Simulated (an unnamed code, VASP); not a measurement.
# AlGaP2: VASP beside the unnamed code, part 2 of 2

One calculation is typed for both programs; each brings its own data sets. How far apart do they land? Of the first pair: The structure shown is the start of the unnamed-code relaxation below; VASP solves that cell, so the two are compared at the walk's first step.

VASP 6.6.1 and the unnamed code.

So far: The starting structure; the unnamed code: relaxation, LDA.

### 3. VASP: single point, LDA, start cell, pair 1

Level of this step: LDA; plane waves and PAW (Al, P, Ga_d) (VASP).

The same cell, functional (in two slightly different forms), mesh and smearing now go to VASP, with its own data sets.

Lines of VASP's logs that name or quote its potential files are left out.

Contents of INCAR:

```
SYSTEM = AlGaP2
PREC = Accurate
ENCUT = 400
EDIFF = 1E-06
NELM = 120
ISMEAR = -1
SIGMA = 0.02
LREAL = .FALSE.
ALGO = Normal
GGA = PW92
NBANDS = 68
LORBIT = 11
LWAVE = .FALSE.
LCHARG = .FALSE.
ISIF = 2
LASPH = .TRUE.
GGA_COMPAT = .FALSE.
EFERMI = MIDGAP
KPAR = 4
```

Contents of POSCAR:

```
AlGaP2
1.0
    3.8540860000      0.0000000000      0.0000000000
    0.0000000000      3.8540860000      0.0000000000
    0.0000000000      0.0000000000     21.8041000000
Al P Ga
4 8 4
Direct
    0.0000000000      0.0000000000      0.0000060080
    0.5000000000      0.5000000000      0.1250180470
    0.0000000000      0.0000000000      0.2500300860
    0.5000000000      0.5000000000      0.3750421251
    0.5000000000      0.0000000000      0.0625120275
    0.0000000000      0.5000000000      0.1875240665
    0.5000000000      0.0000000000      0.3125361056
    0.0000000000      0.5000000000      0.4375421366
    0.5000000000      0.0000000000      0.5625361056
    0.0000000000      0.5000000000      0.6875240666
    0.5000000000      0.0000000000      0.8125120276
    0.0000000000      0.5000000000      0.9375059966
    0.0000000000      0.0000000000      0.5000421250
    0.5000000000      0.5000000000      0.6250300860
    0.0000000000      0.0000000000      0.7500180470
    0.5000000000      0.5000000000      0.8750060080
```

Contents of KPOINTS:

```
Automatic mesh
0
Gamma
6 6 2
0 0 0
```

The projector-augmented-wave data sets are Al, P and Ga_d (LDA family, release 64).

Command:

```console
mpirun -np 4 vasp_std
```

Numbers of over 12 decimals in the logs are rounded to 6 here.

The program printed:

```text
[banner, memory and clock lines left out]
running    4 mpi-ranks, on    1 nodes
 distrk:  each k-point on    1 cores,    4 groups
 distr:  one band on    1 cores,    1 groups

 POSCAR found type information on POSCAR AlP Ga
 POSCAR found :  3 types and      16 ions
|                                                                             |
|               ----> ADVICE to this user running VASP <----                  |
|                                                                             |
|     You enforced a specific xc type in the INCAR file but a different       |
|     [... a line on the potential file left out ...]
|     I HOPE YOU KNOW WHAT YOU ARE DOING!                                     |
|                                                                             |

 LDA part: xc-table for (Slater(with rela. corr.)+PW92), standard interpolation
 POSCAR, INCAR and KPOINTS ok, starting setup
 FFT: planning ... GRIDC
 FFT: planning ... GRID_SOFT
 FFT: planning ... GRID
 WAVECAR not read
 entering main loop
       N       E                     dE             d eps       ncg     rms          rms(c)
DAV:   1     0.803494775588E+03    0.80349E+03   -0.36351E+04  2764   0.152E+03
DAV:   2     0.523855266845E+02   -0.75111E+03   -0.71552E+03  3160   0.429E+02
DAV:   3    -0.801125457623E+02   -0.13250E+03   -0.12652E+03  3232   0.146E+02
DAV:   4    -0.900118093111E+02   -0.98993E+01   -0.97995E+01  3600   0.405E+01
DAV:   5    -0.903633606739E+02   -0.35155E+00   -0.35058E+00  3908   0.751E+00    0.128E+01
DAV:   6    -0.877710991835E+02    0.25923E+01   -0.42307E+00  3740   0.135E+01    0.772E+00
DAV:   7    -0.873784118988E+02    0.39269E+00   -0.30925E+00  3296   0.487E+00    0.269E+00
DAV:   8    -0.873271291763E+02    0.51283E-01   -0.37495E-01  3620   0.401E+00    0.952E-01
DAV:   9    -0.873272942053E+02   -0.16503E-03   -0.43807E-02  3640   0.164E+00    0.203E-01
DAV:  10    -0.873270800717E+02    0.21413E-03   -0.65142E-03  3556   0.693E-01    0.794E-02
DAV:  11    -0.873271826257E+02   -0.10255E-03   -0.10018E-03  3724   0.237E-01    0.382E-02
DAV:  12    -0.873272008047E+02   -0.18179E-04   -0.12541E-04  3540   0.134E-01    0.196E-02
DAV:  13    -0.873272065764E+02   -0.57717E-05   -0.35890E-05  3236   0.729E-02    0.782E-03
DAV:  14    -0.873272084113E+02   -0.18349E-05   -0.18983E-05  2972   0.342E-02    0.373E-03
DAV:  15    -0.873272088655E+02   -0.45424E-06   -0.47852E-06  2404   0.138E-02
   1 F= -.87327209E+02 E0= -.87327209E+02  d E =-.142244E-14
```

Parts of OUTCAR (step 3):

```text
ion  position               nearest neighbor table
   1  0.000  0.000  0.000-  12 2.36  12 2.36   5 2.36   5 2.36
   2  0.500  0.500  0.125-   5 2.36   5 2.36   6 2.36   6 2.36
   3  0.000  0.000  0.250-   6 2.36   6 2.36   7 2.36   7 2.36
   4  0.500  0.500  0.375-   8 2.36   8 2.36   7 2.36   7 2.36
   5  0.500  0.000  0.063-   1 2.36   2 2.36   2 2.36   1 2.36
   6  0.000  0.500  0.188-   3 2.36   3 2.36   2 2.36   2 2.36
   7  0.500  0.000  0.313-   4 2.36   4 2.36   3 2.36   3 2.36
   8  0.000  0.500  0.438-  13 2.36  13 2.36   4 2.36   4 2.36
   9  0.500  0.000  0.563-  14 2.36  14 2.36  13 2.36  13 2.36
  10  0.000  0.500  0.688-  15 2.36  15 2.36  14 2.36  14 2.36
  11  0.500  0.000  0.813-  16 2.36  16 2.36  15 2.36  15 2.36
  12  0.000  0.500  0.938-  16 2.36  16 2.36   1 2.36   1 2.36
  13  0.000  0.000  0.500-   9 2.36   9 2.36   8 2.36   8 2.36
  14  0.500  0.500  0.625-   9 2.36   9 2.36  10 2.36  10 2.36
  15  0.000  0.000  0.750-  10 2.36  10 2.36  11 2.36  11 2.36
  16  0.500  0.500  0.875-  11 2.36  11 2.36  12 2.36  12 2.36

  LATTYP: Found a simple tetragonal cell.
 ALAT       =     3.8540860000
 C/A-ratio  =     5.6573984078

 Subroutine GETGRP returns: Found  8 space group operations
 (whereof  4 operations were pure point group operations)

The static configuration has the point symmetry C_2v.
 The point group associated with its full space group is D_2d.

 Found     20 irreducible k-points:

   k-points           NKPTS =     20   k-points in BZ     NKDIM =     20   number of bands    NBANDS=     68

   dimension x,y,z NGX =    28 NGY =   28 NGZ =  144
   dimension x,y,z NGXF=    56 NGYF=   56 NGZF=  288

   ENCUT  =  400.0 eV  29.40 Ry    5.42 a.u.   6.29  6.29 35.56*2*pi/ulx,y,z

   NELECT =     104.0000    total number of electrons

 k-points in reciprocal lattice and weights: Automatic mesh
   0.00000000  0.00000000  0.00000000       0.014
   0.16666667  0.00000000  0.00000000       0.056
   0.33333333  0.00000000  0.00000000       0.056
   0.50000000  0.00000000  0.00000000       0.028
   0.16666667  0.16666667  0.00000000       0.056
   0.33333333  0.16666667  0.00000000       0.111
   0.50000000  0.16666667  0.00000000       0.056
   0.33333333  0.33333333  0.00000000       0.056
   0.50000000  0.33333333  0.00000000       0.056
[...]
0.50000000  0.33333333  0.50000000       0.056
   0.50000000  0.50000000  0.50000000       0.014

 average (electrostatic) potential at core
       1 -73.4508       2 -73.4966       3 -73.4966       4 -73.4508       5 -83.9730
       6 -83.9739       7 -83.9730       8 -84.1613       9 -84.3773      10 -84.3763
      11 -84.3773      12 -84.1613      13 -66.3437      14 -66.3162      15 -66.3162
      16 -66.3437

 E-fermi :   5.2036

 k-point     1 :       0.0000    0.0000    0.0000
  band No.  band energies     occupation
    ...
     48       3.9540      2.00000
     49       3.9540      2.00000
     50       4.5248      2.00000
     51       4.5711      2.00000
     52       4.5711      2.00000
     53       5.8380      0.00000
     54       6.1723      0.00000
     55       6.2891      0.00000
     56       6.5256      0.00000
     57       6.7313      0.00000
    ...

 k-point     2 :       0.1667    0.0000    0.0000
  band No.  band energies     occupation
    ...
     48       3.8932      2.00000
     49       3.9726      2.00000
     50       4.1277      2.00000
     51       4.1809      2.00000
     52       4.4874      2.00000
     53       6.3358      0.00000
     54       6.7076      0.00000
     55       6.7621      0.00000
     56       7.1929      0.00000
     57       7.2415      0.00000
    ...

 k-point     3 :       0.3333    0.0000    0.0000
  band No.  band energies     occupation
    ...
     48       3.5668      2.00000
     49       3.5828      2.00000
     50       3.8244      2.00000
     51       3.9025      2.00000
     52       4.1552      2.00000
     53       6.7839      0.00000
     54       6.9432      0.00000
     55       7.0363      0.00000
     56       7.0974      0.00000
     57       7.2992      0.00000
    ...

  Total       -3.5931233     -3.5931233     -3.9360106      0.0000000      0.0000000      0.0000000
  in kB      -17.7746780    -17.7746780    -19.4708933      0.0000000      0.0000000      0.0000000
  external PRESSURE =     -18.3400831 kB  Pullay stress =       0.0000000 kB

  energy-cutoff  :      400.00
  volume of cell :      323.88
      direct lattice vectors                 reciprocal lattice vectors
     3.854086000  0.000000000  0.000000000     0.259464890  0.000000000  0.000000000
     0.000000000  3.854086000  0.000000000     0.000000000  0.259464890  0.000000000
     0.000000000  0.000000000 21.804100000     0.000000000  0.000000000  0.045862934

 POSITION                                       TOTAL-FORCE (eV/Angst)
 -----------------------------------------------------------------------------------
      0.00000      0.00000      0.00013         0.000000      0.000000     -0.045672
      1.92704      1.92704      2.72591         0.000000      0.000000     -0.001226
      0.00000      0.00000      5.45168         0.000000      0.000000      0.001226
      1.92704      1.92704      8.17746         0.000000      0.000000      0.045672
      1.92704      0.00000      1.36302         0.000000      0.000000     -0.007952
      0.00000      1.92704      4.08879         0.000000      0.000000     -0.000000
      1.92704      0.00000      6.81457         0.000000      0.000000      0.007952
      0.00000      1.92704      9.54021         0.000000      0.000000      0.069169
      1.92704      0.00000     12.26559         0.000000      0.000000      0.010192
      0.00000      1.92704     14.99084         0.000000      0.000000     -0.000000
      1.92704      0.00000     17.71609         0.000000      0.000000     -0.010192
      0.00000      1.92704     20.44147         0.000000      0.000000     -0.069169
      0.00000      0.00000     10.90297         0.000000      0.000000      0.044809
      1.92704      1.92704     13.62822         0.000000      0.000000     -0.002544
      0.00000      0.00000     16.35347         0.000000      0.000000      0.002544
      1.92704      1.92704     19.07872         0.000000      0.000000     -0.044809
 -----------------------------------------------------------------------------------
    total drift:                                0.000000      0.000000     -0.000030

  FREE ENERGIE OF THE ION-ELECTRON SYSTEM (eV)
  ---------------------------------------------------
  free  energy   TOTEN  =       -87.3272088655 eV

  energy  without entropy=      -87.3272088655  energy(sigma->0) =      -87.32720887

 total charge
# of ion       s       p       d       tot
------------------------------------------
    1        0.405   0.397   0.000   0.802
    2        0.404   0.395   0.000   0.799
    3        0.404   0.395   0.000   0.799
    4        0.405   0.397   0.000   0.802
    5        1.015   1.597   0.000   2.612
    6        1.015   1.597   0.000   2.612
    7        1.015   1.597   0.000   2.612
    8        1.019   1.556   0.000   2.575
    9        1.024   1.514   0.000   2.538
   10        1.025   1.514   0.000   2.538
   11        1.024   1.514   0.000   2.538
   12        1.019   1.556   0.000   2.575
   13        0.874   0.856  10.011  11.741
   14        0.875   0.860  10.010  11.745
   15        0.875   0.860  10.010  11.745
   16        0.874   0.856  10.011  11.741
--------------------------------------------------
tot         13.270  17.462  40.043  70.775

[... 3 further parts left out ...]
```

The gap is read on the k-mesh alone, so it is an upper bound where the band edges lie off the mesh.

### 4. Side by side

Known differences besides the potentials themselves: the cutoff is 420 eV in the unnamed code and 400 eV in VASP; VASP's log shows a relativistic correction to its local exchange, the unnamed code's none. Total energies have different zeros and are not compared.

The largest component of a force difference here is 3 meV/Å.

### 5. The unnamed code: relaxation, LDA

This run makes the geometry at which the two programs are then compared. The cell compared in this pair holds 319.28 Å³, against 323.88 Å³ for the pair before.

The structure compared here is the end of the unnamed-code relaxation.

This is the run of step 2 again, met here at its other cell.

### 6. VASP: single point, LDA, cell relaxed in part, pair 2

The same cell, functional (in two slightly different forms), mesh and smearing now go to VASP, with its own data sets.

Changes to INCAR since step 3:

```diff
@@ -2,3 +2,3 @@
 PREC = Accurate
-ENCUT = 400
+ENCUT = 500
 EDIFF = 1E-06
```

Contents of POSCAR:

```
AlGaP2
1.0
    3.8540855109      0.0000000000      0.0000000000
    0.0000000000      3.8540855109      0.0000000000
    0.0000000000      0.0000000000     21.4944117843
Al P Ga
4 8 4
Direct
    0.0000000000      0.0000000000      0.9986825589
    0.5000000000      0.5000000000      0.1245529439
    0.0000000000      0.0000000000      0.2504952122
    0.5000000000      0.5000000000      0.3763655972
    0.5000000000      0.0000000000      0.0615917078
    0.0000000000      0.5000000000      0.1875240781
    0.5000000000      0.0000000000      0.3134564483
    0.0000000000      0.5000000000      0.4390752767
    0.5000000000      0.0000000000      0.5634678086
    0.0000000000      0.5000000000      0.6875240781
    0.5000000000      0.0000000000      0.8115803475
    0.0000000000      0.5000000000      0.9359728794
    0.0000000000      0.0000000000      0.5013880855
    0.5000000000      0.5000000000      0.6254865030
    0.0000000000      0.0000000000      0.7495616531
    0.5000000000      0.5000000000      0.8736600707
```

KPOINTS is that of step 3.

Command:

```console
mpirun -np 4 vasp_std
```

The program printed:

```text
[banner, memory and clock lines left out]
running    4 mpi-ranks, on    1 nodes
[...]
[... a notice as in an earlier step ...]

 LDA part: xc-table for (Slater(with rela. corr.)+PW92), standard interpolation
 POSCAR, INCAR and KPOINTS ok, starting setup
[...]
entering main loop
       N       E                     dE             d eps       ncg     rms          rms(c)
DAV:   1     0.885827749387E+03    0.88583E+03   -0.41259E+04  2968   0.177E+03
DAV:   2     0.811414065326E+02   -0.80469E+03   -0.76205E+03  3016   0.513E+02
DAV:   3    -0.773996137057E+02   -0.15854E+03   -0.15063E+03  3248   0.162E+02
DAV:   4    -0.899038354226E+02   -0.12504E+02   -0.12383E+02  3496   0.462E+01
[...]
DAV:  12    -0.873616480568E+02   -0.14672E-04   -0.94155E-05  3940   0.949E-02    0.160E-02
DAV:  13    -0.873616510462E+02   -0.29894E-05   -0.21476E-05  3156   0.666E-02    0.879E-03
DAV:  14    -0.873616520160E+02   -0.96979E-06   -0.91549E-06  3144   0.226E-02
   1 F= -.87361652E+02 E0= -.87361652E+02  d E =-.494835E-14
```

Parts of OUTCAR (step 6):

```text
  Total       -1.6771139     -1.6771139      0.0328160      0.0000000      0.0000000      0.0000000
  in kB       -8.4159835     -8.4159835      0.1646752      0.0000000      0.0000000      0.0000000
  external PRESSURE =      -5.5557640 kB  Pullay stress =       0.0000000 kB

 POSITION                                       TOTAL-FORCE (eV/Angst)
 -----------------------------------------------------------------------------------
      0.00000      0.00000     21.46609         0.000000      0.000000      0.000196
      1.92704      1.92704      2.67719         0.000000      0.000000      0.000673
      0.00000      0.00000      5.38425         0.000000      0.000000     -0.000673
      1.92704      1.92704      8.08976         0.000000      0.000000     -0.000196
      1.92704      0.00000      1.32388         0.000000      0.000000     -0.000541
      0.00000      1.92704      4.03072         0.000000      0.000000     -0.000000
      1.92704      0.00000      6.73756         0.000000      0.000000      0.000541
      0.00000      1.92704      9.43766         0.000000      0.000000     -0.002575
      1.92704      0.00000     12.11141         0.000000      0.000000      0.000162
      0.00000      1.92704     14.77793         0.000000      0.000000     -0.000000
      1.92704      0.00000     17.44444         0.000000      0.000000     -0.000162
      0.00000      1.92704     20.11819         0.000000      0.000000      0.002575
      0.00000      0.00000     10.77704         0.000000      0.000000     -0.001263
      1.92704      1.92704     13.44446         0.000000      0.000000     -0.001247
      0.00000      0.00000     16.11139         0.000000      0.000000      0.001247
      1.92704      1.92704     18.77881         0.000000      0.000000      0.001263
 -----------------------------------------------------------------------------------
    total drift:                                0.000000     -0.000000      0.000005

  FREE ENERGIE OF THE ION-ELECTRON SYSTEM (eV)
  ---------------------------------------------------
  free  energy   TOTEN  =       -87.3616520160 eV

  energy  without entropy=      -87.3616520160  energy(sigma->0) =      -87.36165202

[... 1 part as in an earlier step ...]

[... 2 further parts left out ...]
[key lines of the parts left out:]
E-fermi :   5.3244
```

The run ends at a pressure of -0.56 GPa, with forces up to 0.0026 eV/Å.

### 7. Comparison

What differs besides the data sets and the points named for the pairs above, as far as they apply: the cutoff is 420 eV in the unnamed code and 500 eV in VASP; the unnamed code's pressure holds a Pulay correction, VASP's none. Total energies have different zeros and are not compared.

Both answers:

| quantity | unnamed code | VASP | difference |
| --- | --- | --- | --- |
| pressure (GPa) | -0.57 | -0.56 | -0.02 |
| gap on the k mesh (eV) | 1.197 | 1.197 | 0.000 |

The largest component of a force difference here is 3 meV/Å. A gap on the mesh is an upper bound, since the band edges may lie between its points.

### 8. Outcome

- r.m.s. force difference (single point, LDA, start cell, pair 1): 0.62 meV/Å
- difference in gap on the k mesh (single point, LDA, cell relaxed in part, pair 2): 3.4e-4 eV

In words: The r.m.s. force difference is 0.62 meV/Å (single point, LDA, start cell, pair 1), within the 12 meV/Å picked in this series as the mark of a large difference. Such differences can come from data sets, numerical settings and the points named under the comparisons, not from the functional's error against experiment.

[Lines on the potential files, build, host, timing and source positions are cut from VASP's logs without a mark.]

[Logs are printed without paths, hosts, clocks, repeated set-up lines and the standing remarks that a program may print on its own settings, such as how far it seeks lower states.]

[Hosts, paths, dates, database ids (printed as entryN), source tags and the programs' standing remarks are cut or masked in the printed files.]

[VASP runs that did not converge can be left out without a line of their own.]
